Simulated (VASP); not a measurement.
Output of a VASP run:

OSZICAR:
```
       N       E                     dE             d eps       ncg     rms          rms(c)
DAV:   1     0.149208049975E+03    0.14921E+03   -0.10188E+04   544   0.111E+03
DAV:   2    -0.128492978291E+02   -0.16206E+03   -0.16058E+03   720   0.275E+02
DAV:   3    -0.211906512533E+02   -0.83414E+01   -0.80891E+01   968   0.581E+01
DAV:   4    -0.212931149242E+02   -0.10246E+00   -0.10244E+00   744   0.601E+00
DAV:   5    -0.212948690137E+02   -0.17541E-02   -0.17541E-02   848   0.624E-01    0.131E+01
DAV:   6    -0.196375347221E+02    0.16573E+01   -0.79166E+00   664   0.146E+01    0.530E+00
DAV:   7    -0.195824844021E+02    0.55050E-01   -0.48400E-01   736   0.416E+00    0.250E+00
DAV:   8    -0.195801466806E+02    0.23377E-02   -0.93488E-02   728   0.192E+00    0.502E-01
DAV:   9    -0.195818091774E+02   -0.16625E-02   -0.89205E-03   800   0.705E-01    0.231E-01
DAV:  10    -0.195821021096E+02   -0.29293E-03   -0.11291E-03   728   0.266E-01    0.704E-02
DAV:  11    -0.195821195357E+02   -0.17426E-04   -0.66940E-05   704   0.563E-02    0.248E-02
DAV:  12    -0.195821380660E+02   -0.18530E-04   -0.43091E-05   640   0.406E-02    0.938E-03
DAV:  13    -0.195821415150E+02   -0.34491E-05   -0.35551E-06   760   0.111E-02    0.302E-03
DAV:  14    -0.195821416771E+02   -0.16210E-06   -0.88015E-07   472   0.609E-03
   1 F= -.19582142E+02 E0= -.19582142E+02  d E =-.195821E+02
       N       E                     dE             d eps       ncg     rms          rms(c)
DAV:   1    -0.195829725362E+02   -0.83102E-03   -0.32769E-02   544   0.149E+00    0.154E-01
DAV:   2    -0.195824818076E+02    0.49073E-03   -0.17590E-03   688   0.260E-01    0.721E-02
DAV:   3    -0.195823686519E+02    0.11316E-03   -0.26638E-04   664   0.126E-01    0.278E-02
DAV:   4    -0.195823588086E+02    0.98433E-05   -0.48924E-05   872   0.448E-02    0.178E-02
DAV:   5    -0.195823603845E+02   -0.15758E-05   -0.50430E-06   624   0.159E-02    0.486E-03
DAV:   6    -0.195823609946E+02   -0.61016E-06   -0.12205E-06   360   0.826E-03
   2 F= -.19582361E+02 E0= -.19582361E+02  d E =-.219317E-03
       N       E                     dE             d eps       ncg     rms          rms(c)
DAV:   1    -0.195827258900E+02   -0.36551E-03   -0.17149E-02   544   0.108E+00    0.111E-01
DAV:   2    -0.195824677342E+02    0.25816E-03   -0.92256E-04   688   0.188E-01    0.520E-02
DAV:   3    -0.195824088469E+02    0.58887E-04   -0.13961E-04   672   0.915E-02    0.201E-02
DAV:   4    -0.195824038964E+02    0.49505E-05   -0.25590E-05   856   0.323E-02    0.130E-02
DAV:   5    -0.195824050165E+02   -0.11201E-05   -0.26411E-06   528   0.117E-02    0.350E-03
DAV:   6    -0.195824054399E+02   -0.42341E-06   -0.71009E-07   344   0.662E-03
   3 F= -.19582405E+02 E0= -.19582405E+02  d E =-.263763E-03
```

### OUTCAR
```
------------------------ aborting loop because EDIFF is reached ----------------------------------------
  FORCE on cell =-STRESS in cart. coord.  units (eV):
  Direction    XX          YY          ZZ          XY          YZ          ZX
  --------------------------------------------------------------------------------------
  Total        0.0359871      0.0359871      0.0570839      0.0000000     -0.0000000     -0.0000000
  in kB        0.6923843      0.6923844      1.0982811      0.0000000     -0.0000000     -0.0000000
  external PRESSURE =       0.8276832 kB  Pullay stress =       0.0000000 kB
  volume of cell :       83.27
      direct lattice vectors                 reciprocal lattice vectors
     1.902094431 -3.294524430  0.000000000     0.262868127 -0.151766973 -0.000000000
     1.902094431  3.294524430 -0.000000000     0.262868127  0.151766973  0.000000000
     0.000000000 -0.000000000  6.644402399     0.000000000  0.000000000  0.150502625
  FREE ENERGIE OF THE ION-ELECTRON SYSTEM (eV)
  ---------------------------------------------------
  free  energy   TOTEN  =       -19.5824054399 eV

  energy  without entropy=      -19.5824054399  energy(sigma->0) =      -19.58240544

 reached required accuracy - stopping structural energy minimisation
```
(Selected blocks of OUTCAR.)

File POSCAR:
```
ZrSe2
1
    1.9059877157    -3.3012677974     0.0000000000
    1.9059877157     3.3012677974    -0.0000000000
    0.0000000000    -0.0000000000     6.6276798100
Zr Se
1 2
Direct
  0.0000000000   0.0000000000   0.0000000000
  0.3333330000   0.6666670000   0.2377548498
  0.6666670000   0.3333330000   0.7622451502
```

Reconstruct the remaining input files.

This is not unique; one that fits is the input of the run itself, PBE GGA, plane waves, VASP's PBE PAW potentials (set 64).

INCAR:
```
! general
SYSTEM   =  ZrSe2
PREC     =  Accurate
ENCUT    =  400
LREAL    =  .FALSE.   ! projection in real space or not
LASPH    =  .TRUE.

! electronic loop
EDIFF    =  1E-6
NELM     =  100   ! most electronic steps
ALGO     =  Normal   ! blocked Davidson
LMAXMIX  =  4

! smearing
ISMEAR   =  0   ! Gaussian
SIGMA    =  0.05

! functional
GGA      =  PE

! ions
IBRION   =  2   ! conjugate gradients
NSW      =  60
ISIF     =  3
EDIFFG   =  -0.02   ! ionic stop

! output
LWAVE    =  .FALSE.
LCHARG   =  .FALSE.
```

KPOINTS:
```
Automatic mesh
0
Gamma
6 6 3
0 0 0
```

POTCAR, in this order: Zr_sv Se (PBE.64 set). Program: vasp_std.

Without a dispersion term in the relaxation, distances and binding between the weakly bound layers, chains or molecules are unreliable, and so is what depends on them.

The compound is ZrSe2 in the 1T layered structure. This run relaxes it. Symmetry was kept, so distortions that lower it aren't found. The start is the result of an earlier pass.
